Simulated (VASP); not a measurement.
Given:

```
CELL_PARAMETERS angstrom
     10.93707     0.00000     0.00000
      0.00000    10.93707     0.00000
      0.00000     0.00000    10.93707
ATOMIC_POSITIONS crystal
  Si 0.50000 0.00000 0.00000
  Si 0.62500 0.12500 0.12500
  Si 0.75000 0.25000 0.00000
  Si 0.87500 0.37500 0.12500
  Si 0.75000 0.00000 0.25000
  Si 0.87500 0.12500 0.37500
  Si 0.00000 0.00000 0.00000
  Si 0.12500 0.12500 0.12500
  Si 0.25000 0.25000 0.00000
  Si 0.37500 0.37500 0.12500
  Si 0.50000 0.50000 0.00000
  Si 0.62500 0.62500 0.12500
  Si 0.75000 0.75000 0.00000
  Si 0.87500 0.87500 0.12500
  Si 0.25000 0.00000 0.25000
  Si 0.37500 0.12500 0.37500
  Si 0.50000 0.25000 0.25000
  Si 0.62543 0.37930 0.37866
  Si 0.75000 0.50000 0.25000
  Si 0.87500 0.62500 0.37500
  Si 0.50000 0.00000 0.50000
  Si 0.62500 0.12500 0.62500
  Si 0.75000 0.25000 0.50000
  Si 0.87500 0.37500 0.62500
  Si 0.75000 0.00000 0.75000
  Si 0.87500 0.12500 0.87500
  Si 0.00000 0.50000 0.00000
  Si 0.12500 0.62500 0.12500
  Si 0.25000 0.75000 0.00000
  Si 0.37500 0.87500 0.12500
  Si 0.00000 0.25000 0.25000
  Si 0.12500 0.37500 0.37500
  Si 0.25000 0.50000 0.25000
  Si 0.37597 0.62676 0.37537
  Si 0.50000 0.75000 0.25000
  Si 0.62500 0.87500 0.37500
  Si 0.00000 0.00000 0.50000
  Si 0.12500 0.12500 0.62500
  Si 0.25000 0.25000 0.50000
  Si 0.37612 0.37931 0.62652
  Si 0.62281 0.62123 0.62660
  Si 0.75000 0.75000 0.50000
  Si 0.87500 0.87500 0.62500
  Si 0.25000 0.00000 0.75000
  Si 0.37500 0.12500 0.87500
  Si 0.50000 0.25000 0.75000
  Si 0.62500 0.37500 0.87500
  Si 0.75000 0.50000 0.75000
  Si 0.87500 0.62500 0.87500
  Si 0.00000 0.75000 0.25000
  Si 0.12500 0.87500 0.37500
  Si 0.00000 0.50000 0.50000
  Si 0.12500 0.62500 0.62500
  Si 0.25000 0.75000 0.50000
  Si 0.37500 0.87500 0.62500
  Si 0.00000 0.25000 0.75000
  Si 0.12500 0.37500 0.87500
  Si 0.25000 0.50000 0.75000
  Si 0.37500 0.62500 0.87500
  Si 0.50000 0.75000 0.75000
  Si 0.62500 0.87500 0.87500
  Si 0.00000 0.75000 0.75000
  Si 0.12500 0.87500 0.87500
  As 0.49951 0.49746 0.50355
```
Cell charge -2.

All values below come from PBE GGA, VASP's PBE PAW potentials (set 64) (plane waves; VASP). Run with PREC = Normal, LREAL = Auto, ISYM = 0, NELECT = 259.0, EDIFF = 1E-5, 400 eV cut-off, 1×1×1 Γ-centred mesh, Gaussian smearing of 0.050 eV, potentials Si As. Starting moments (MAGMOM): 64*0.0156. The cell's moment is fixed (NUPDOWN = 1).

The cell is charged, with a uniform compensating background. The supercell is sampled at Γ alone, which is coarse: total energies, pressure and levels can be off, energies of defects by several tenths of an eV.

### Question
The ions are relaxed. What does this cell relax into?

### Answer

```
CELL_PARAMETERS angstrom
     10.93707     0.00000     0.00000
      0.00000    10.93707     0.00000
      0.00000     0.00000    10.93707
ATOMIC_POSITIONS crystal
  Si 0.49988 0.00001 0.00030
  Si 0.62542 0.12600 0.12618
  Si 0.74987 0.25022 0.00089
  Si 0.87408 0.37449 0.12604
  Si 0.74987 0.00043 0.25025
  Si 0.87416 0.12603 0.37453
  Si 0.99993 0.99984 0.00011
  Si 0.12564 0.12565 0.12560
  Si 0.25042 0.25040 0.99967
  Si 0.37450 0.37442 0.12589
  Si 0.49988 0.49979 0.00030
  Si 0.62562 0.62563 0.12561
  Si 0.74985 0.74991 0.99953
  Si 0.87439 0.87439 0.12561
  Si 0.25043 0.99961 0.25027
  Si 0.37455 0.12598 0.37450
  Si 0.49989 0.25006 0.24983
  Si 0.63125 0.36948 0.36941
  Si 0.75068 0.50051 0.24950
  Si 0.87442 0.62576 0.37453
  Si 0.49988 0.99990 0.50011
  Si 0.62555 0.12569 0.62556
  Si 0.75061 0.24972 0.50056
  Si 0.87453 0.37432 0.62568
  Si 0.74981 0.99936 0.74968
  Si 0.87443 0.12563 0.87443
  Si 0.99987 0.49987 0.00037
  Si 0.12591 0.62548 0.12603
  Si 0.25021 0.75000 0.00084
  Si 0.37449 0.87422 0.12603
  Si 0.99952 0.25042 0.25020
  Si 0.12582 0.37448 0.37445
  Si 0.24976 0.49970 0.24958
  Si 0.36886 0.63161 0.36883
  Si 0.50049 0.75080 0.24936
  Si 0.62568 0.87429 0.37457
  Si 0.99979 0.99984 0.50012
  Si 0.12591 0.12587 0.62544
  Si 0.24968 0.24981 0.49994
  Si 0.36809 0.36867 0.63233
  Si 0.63116 0.63094 0.63179
  Si 0.75030 0.75029 0.49999
  Si 0.87393 0.87406 0.62547
  Si 0.25032 0.00051 0.74972
  Si 0.37453 0.12594 0.87421
  Si 0.50041 0.24961 0.75062
  Si 0.62566 0.37426 0.87468
  Si 0.75082 0.49922 0.75079
  Si 0.87424 0.62552 0.87423
  Si 0.00051 0.74995 0.25020
  Si 0.12595 0.87426 0.37450
  Si 0.99997 0.49981 0.50008
  Si 0.12550 0.62576 0.62554
  Si 0.24950 0.75080 0.50054
  Si 0.37442 0.87439 0.62566
  Si 0.00065 0.25026 0.74975
  Si 0.12574 0.37447 0.87442
  Si 0.24905 0.50076 0.75106
  Si 0.37439 0.62582 0.87470
  Si 0.49945 0.75072 0.75065
  Si 0.62550 0.87425 0.87424
  Si 0.99932 0.74998 0.74967
  Si 0.12562 0.87441 0.87438
  As 0.49928 0.49981 0.50113
```
Cell charge -2. The cell ends with 1.00 μB, on the first 30 sites 0.00 0.00 0.00 0.00 0.00 0.00 0.00 0.00 0.00 0.00 0.00 0.00 0.00 0.00 0.00 0.00 0.00 0.00 0.00 0.00 0.00 0.00 0.00 0.00 0.00 0.00 0.00 0.00 0.00 0.00 μB.

### Question
How much energy does the relaxation gain?

### Answer
The energy (σ→0) changes by -8.7 meV/atom, in 8 ionic steps.

The cell is a supercell with a defect, built from Si (diamond): As_Si, charge -2. Arsenic is a shallow donor in silicon and binds no such charge: the surplus electrons fill conduction-band states spread over the cell, so this relaxation isn't that of an isolated defect in a stable charge state.
